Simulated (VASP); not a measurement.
Level of theory: LDA (Ceperley-Alder, Perdew-Zunger), VASP's LDA PAW potentials (set 64) (plane waves; VASP 6.6.1).

The input files of a VASP run:

POSCAR:
```
Mg2Ge
3.1950
  0.0000000000   1.0000000000   1.0000000000
  1.0000000000   0.0000000000   1.0000000000
  1.0000000000   1.0000000000   0.0000000000
Mg Ge
2 1
Cart
  0.4862980000   0.4863850000   0.5167910000
  1.5008250000   1.5261450000   1.4933640000
  0.0128770000  -0.0125300000  -0.0101550000
```

### INCAR
```
SYSTEM = Mg2Ge
PREC = Accurate
ENCUT = 300
EDIFF = 1E-6
NELM = 100
ALGO = Normal
LREAL = .FALSE.
LASPH = .TRUE.
ISMEAR = -1
SIGMA = 0.05
LMAXMIX = 4
LWAVE = .FALSE.
LCHARG = .FALSE.
ISIF = 2
```

**KPOINTS**
```
Automatic mesh
0
Gamma
5 5 5
0 0 0
```

POTCAR, in this order: Mg Ge_d (LDA.64 set). Program: vasp_std.

At this cut-off the stress carries a Pulay error, which pulls relaxed volumes low.

Question: What does the run give for the energy per atom (σ→0), pressure?

Answer: 
```
Item                           Result
---------------------  --------------
energy per atom (σ→0)  -3.246 eV/atom
pressure                    -3.21 GPa
```

### OSZICAR
```
...
DAV:   7    -0.974097996322E+01    0.10351E+00   -0.31534E-01  2063   0.367E+00    0.544E-01
DAV:   8    -0.973783971710E+01    0.31402E-02   -0.19198E-02  1973   0.219E+00    0.117E-01
DAV:   9    -0.973744847923E+01    0.39124E-03   -0.17233E-03  2088   0.707E-01    0.313E-02
DAV:  10    -0.973742784354E+01    0.20636E-04   -0.13023E-04  1738   0.921E-02    0.811E-03
DAV:  11    -0.973743006062E+01   -0.22171E-05   -0.13501E-05  2073   0.442E-02    0.550E-03
DAV:  12    -0.973742870224E+01    0.13584E-05   -0.49350E-06  2028   0.218E-02    0.885E-04
DAV:  13    -0.973742871714E+01   -0.14905E-07   -0.22400E-07   979   0.379E-03
   1 F= -.97374287E+01 E0= -.97365960E+01  d E =-.166540E-02
```

The structure is a typed Mg2Ge crystal. The cell was not relaxed at this level, atoms are displaced from their ideal sites.
